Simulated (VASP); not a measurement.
# LuBi2ClO4 (P1) in VASP: further runs, part 2 of 2

VASP 6.6.1. Earlier steps stand in the parts before.

### Step 3. Single point, PBE

INCAR

```
  ALGO = Fast
  EDIFF = 1E-6
  ENCUT = 520
  GGA = PE
  ISIF = 2
  ISMEAR = -1
  LASPH = True
  LCHARG = False
  LREAL = False
  LWAVE = False
  NBANDS = 53
  NELM = 100
  PREC = Accurate
  SIGMA = 0.1
```

KPOINTS

```
k-points
0
Gamma
  4 4 2
```

POSCAR

```
LuBi2ClO4
1.0
    3.8539940000     -0.0270510000      0.0751160000
   -0.0270510000      3.9220010000      0.0365930000
    0.1739970000      0.0847630000      8.9426610000
Cl Lu O Bi
1 1 4 2
Direct
    0.9488696981      0.9771281548      0.5029349377
    0.0183764366      0.0068126699      0.9856871841
    0.5006940679      0.0452492310      0.8379805585
    0.9465651152      0.4887468184      0.8313063754
    0.5320083886      1.0050523214      0.1521436157
   -0.0110489000      0.4546641770      0.1567872720
    0.4743945914      0.5362268050      0.7213145202
    0.5079458312      0.4813176147      0.2742974698
```

Potentials or basis: VASP PAW PBE potentials, release 64 (Cl, Lu, O, Bi_d).

On the command line:

```console
cat potpaw_PBE.64/Cl/POTCAR potpaw_PBE.64/Lu/POTCAR potpaw_PBE.64/O/POTCAR potpaw_PBE.64/Bi_d/POTCAR > POTCAR
mpirun -np 1 vasp_std > vasp.out
```

OUTCAR:

```text
EDIFF = 1E-6
   ENCUT = 520
   GGA = PE
   ISIF = 2
   ISMEAR = -1
   LASPH = True
   LREAL = False
   NELM = 100
   PREC = Accurate

 ion  position               nearest neighbor table
   1  0.949  0.977  0.503-   7 3.11
   2  0.018  0.007  0.986-   3 2.24   4 2.35   5 2.35   6 2.35   3 2.44   4 2.50   5 2.52   6 2.63
                             7 3.47   7 3.52   7 3.72   8 3.73   8 3.75   8 3.76   7 3.82   8 3.84
   3  0.501  0.045  0.838-   7 2.18   2 2.24   7 2.27   2 2.44
   4  0.947  0.489  0.831-   7 2.11   7 2.23   2 2.35   2 2.50
   5  0.532  0.005  0.152-   8 2.18   8 2.31   2 2.35   2 2.52
   6  0.989  0.455  0.157-   8 2.10   8 2.30   2 2.35   2 2.63
   7  0.474  0.536  0.721-   4 2.11   3 2.18   4 2.23   3 2.27   1 3.11   2 3.47   2 3.52   2 3.72
                             2 3.82
   8  0.508  0.481  0.274-   6 2.10   5 2.18   6 2.30   5 2.31   2 3.73   2 3.75   2 3.76   2 3.84

  LATTYP: Found a triclinic cell.
 ALAT       =     3.8548208677
 B/A-ratio  =     2.2563645601
 C/A-ratio  =     3.2903294535
 COS(alpha) =     0.0032019880
 COS(beta)  =     0.3228362306
 COS(gamma) =     0.8925732756

  Lattice vectors:

 A1 = (  -3.8539940000,   0.0270510000,  -0.0751160000)
 A2 = (  -7.7350390000,   3.9761030000,  -0.1136390000)
 A3 = (  -3.9738890000,  -7.9017140000,  -9.0909630000)

Analysis of symmetry for initial positions (statically):
=====================================================================
 Subroutine PRICEL returns:
 Original cell was already a primitive cell.

 Routine SETGRP: Setting up the symmetry group for a
 triclinic supercell.

 Subroutine GETGRP returns: Found  1 space group operations
 (whereof  1 operations were pure point group operations)
 out of a pool of  2 trial point group operations.

The static configuration has the point symmetry C_1 .

Analysis of symmetry for dynamics (positions and initial velocities):
=====================================================================
 Subroutine PRICEL returns:
 Original cell was already a primitive cell.

 Routine SETGRP: Setting up the symmetry group for a
 triclinic supercell.

 Subroutine GETGRP returns: Found  1 space group operations
 (whereof  1 operations were pure point group operations)
 out of a pool of  2 trial point group operations.

The dynamic configuration has the point symmetry C_1 .

 Subroutine INISYM returns: Found  1 space group operations
 (whereof  1 operations are pure point group operations),
 and found     1 'primitive' translations

----------------------------------------------------------------------------------------

                                     Primitive cell

  volume of cell :     135.1015

  direct lattice vectors                    reciprocal lattice vectors
     3.853994000 -0.027051000  0.075116000     0.259582762  0.001837692 -0.005068110
    -0.027051000  3.922001000  0.036593000     0.001837692  0.255007449 -0.002452844
     0.173997000  0.084763000  8.942661000    -0.002187947 -0.001058916  0.111876147

  length of vectors
     3.854820868  3.922264990  8.944755194     0.259638736  0.255025866  0.111902550

  position of ions in fractional coordinates (direct lattice)
     0.948869698  0.977128155  0.502934938
     0.018376437  0.006812670  0.985687184
     0.500694068  0.045249231  0.837980558
     0.946565115  0.488746818  0.831306375
     0.532008389  0.005052321  0.152143616
[... 64 lines left out ...]
   number of dos      NEDOS =    301   number of ions     NIONS =      8
   total plane-waves  NPLWV =  63000
   dimension x,y,z NGX =    30 NGY =   30 NGZ =   70
   dimension x,y,z NGXF=    60 NGYF=   60 NGZF=  140
   ions per type =               1   1   4   2
   NGX,Y,Z   is equivalent  to a cutoff of  12.94, 12.72, 13.01 a.u.
   NGXF,Y,Z  is equivalent  to a cutoff of  25.88, 25.43, 26.02 a.u.
 SYSTEM =  unknown system
   PREC   = accura    normal or accurate (medium, high low for compatibility)
   ISTART =      0    job   : 0-new  1-cont  2-samecut
   ICHARG =      2    charge: 1-file 2-atom 10-const
   ISPIN  =      1    spin polarized calculation?
   LNONCOLLINEAR =      F non collinear calculations
   LSORBIT =      F    spin-orbit coupling
   LASPH  =      T    aspherical Exc in radial PAW
   ENCUT  =  520.0 eV  38.22 Ry    6.18 a.u.   7.17  7.29 16.63*2*pi/ulx,y,z
   NELM   =    100;   NELMIN=  2; NELMDL= -5     # of ELM steps
   EDIFF  = 0.1E-05   stopping-criterion for ELM
   LREAL  =      F    real-space projection
   EDIFFG = 0.1E-04   stopping-criterion for IOM
   NSW    =      0    number of steps for IOM
   IBRION =     -1    ionic relax: 0-MD 1-quasi-New 2-CG
   NFREE  =      0    steps in history (QN), initial steepest desc. (CG)
   ISIF   =      2    stress and relaxation
   ISYM   =      2    0-nonsym 1-usesym 2-fastsym
   POTIM  = 0.5000    time-step for ionic-motion
   TEBEG  =    0.0;   TEEND  =   0.0 temperature during run
   PSTRESS=    0.0 pullay stress
   NELECT =      86.0000    total number of electrons
   NUPDOWN=      -1.0000    fix difference up-down
   EMIN   =  10.00;   EMAX   =-10.00  energy-range for DOS
   EFERMI =   0.00;   METHOD = LEGACY
   ISMEAR =    -1;   SIGMA  =   0.10  broadening in eV -4-tet -1-fermi 0-gaus
   EFERMI_NEDOS =   21; number of points for ismear=-14 and -15
   IALGO  =     68    algorithm
   IMIX   =      4    mixing-type and parameters
     AMIX     =   0.40;   BMIX     =  1.00
     AMIX_MAG =   1.60;   BMIX_MAG =  1.00
  volume/ion in A,a.u.               =      16.89       113.96
  Fermi-wavevector in a.u.,A,eV,Ry     =   1.408275  2.661255 26.983611  1.983239
  Thomas-Fermi vector in A             =   2.530450
   LORBIT       =      0    0 simple, 1 ext, 2 COOP (PROOUT), +10 PAW based schemes
   GGA     = PE    functional components
   LHFCALC =     F    Hartree Fock is set to
   AEXX    =    0.0000 exact exchange contribution
   IVDW    =     0    specifies the selected vdW correction
   LEPSILON=     F    determine dielectric tensor
   LRPA    =     F    only Hartree local field effects (RPA)
 non-spin polarized calculation
 RMM-DIIS sequential band-by-band and
  energy-cutoff  :      520.00
  volume of cell :      135.10
 maximum number of plane-waves:      3654
 NGX is ok and might be reduce to    30
   NGX = 15   NGY = 15   NGZ = 33

 number of electron      86.0000023 magnetization

 Free energy of the ion-electron system (eV)
  ---------------------------------------------------
  ext. energy  EPLUGINS =         0.00000000
  ---------------------------------------------------
  free energy    TOTEN  =       -49.05689033 eV

  energy without entropy =      -49.05658574  energy(sigma->0) =      -49.05673803

 E-fermi :   5.0135     XC(G=0): -10.4469

 val. band max:        4.3314040420   @ k =   0.5000   0.5000   0.0000
 cond. band min:       5.5935089976   @ k =   0.0000   0.0000   0.0000
 fundamental gap:      1.2621049556
 Fermi energy:         5.0134939994

 k-point     1 :       0.0000    0.0000    0.0000
  band No.  band energies     occupation
      1     -50.0821      2.00000
      2     -20.8649      2.00000
      3     -20.8198      2.00000
      4     -20.7494      2.00000
      5     -18.0706      2.00000
      6     -17.8967      2.00000
[... 1109 lines left out ...]
     52      11.9751      0.00000
     53      12.2624      0.00000

------------------------ aborting loop because EDIFF is reached ----------------------------------------

  FORCE on cell =-STRESS in cart. coord.  units (eV):
  Direction    XX          YY          ZZ          XY          YZ          ZX
  --------------------------------------------------------------------------------------
  -------------------------------------------------------------------------------------
  Total        5.3729032      1.2902256      1.8328088      1.9497005     -0.2727711     -2.1740653
  in kB       63.7175965     15.3008665     21.7353949     23.1216212     -3.2348092    -25.7823777
  external PRESSURE =      33.5846193 kB  Pullay stress =       0.0000000 kB

 VOLUME and BASIS-vectors are now :
 -----------------------------------------------------------------------------
  energy-cutoff  :      520.00
  volume of cell :      135.10
      direct lattice vectors                 reciprocal lattice vectors
     3.853994000 -0.027051000  0.075116000     0.259582762  0.001837692 -0.005068110
    -0.027051000  3.922001000  0.036593000     0.001837692  0.255007449 -0.002452844
     0.173997000  0.084763000  8.942661000    -0.002187947 -0.001058916  0.111876147

 POSITION                                       TOTAL-FORCE (eV/Angst)
 -----------------------------------------------------------------------------------
      3.71801      3.84926      4.60461         0.128574      0.175335     -0.083886
      0.24214      0.10977      8.81630        -0.876991      0.130153      1.191899
      2.07425      0.23495      7.53304        -0.648216     -1.561480      0.803337
      3.77948      1.96172      7.52308         1.654308      0.981578      1.862591
      2.07669      0.01832      1.40072        -0.967379     -1.242921     -0.822528
      3.82639      1.76973      1.49302         1.676066      0.917300     -1.464184
      1.93932      2.15139      6.50573        -0.179062      0.309362     -2.273875
      1.99233      1.89724      2.50872        -0.787300      0.290672      0.786647
 -----------------------------------------------------------------------------------
    total drift:                               -0.000289      0.005397     -0.001809

  FREE ENERGIE OF THE ION-ELECTRON SYSTEM (eV)
  ---------------------------------------------------
  free  energy   TOTEN  =       -49.0568903288 eV

  energy  without entropy=      -49.0565857360  energy(sigma->0) =      -49.05673803
```

It took 6.5 min on 1 thread of Intel Xeon 6975P-C (Granite Rapids), shared host; peak memory 0.35 GiB.

Results:

| Property | Result |
| --- | --- |
| Free energy | -49.0569 eV |
| Pressure | 3.4 GPa |
| Largest force | 2.678 eV/Å |
| Band gap on the k mesh | 1.26 eV, indirect (least direct gap 1.88 eV) |

Forces on the atoms (eV/Å):
```
Cl   0.129  0.175 -0.084
Lu  -0.877  0.130  1.192
O   -0.648 -1.561  0.803
O    1.654  0.982  1.863
O   -0.967 -1.243 -0.823
O    1.676  0.917 -1.464
Bi  -0.179  0.309 -2.274
Bi  -0.787  0.291  0.787
```

Caveat: spin-orbit coupling is left out, which as a rule narrows the gap of such compounds by several tenths of an eV; forces of over 1 eV/Å show positions far from the minimum, so gaps and moduli don't describe the material at rest. A k mesh can miss the band edges.
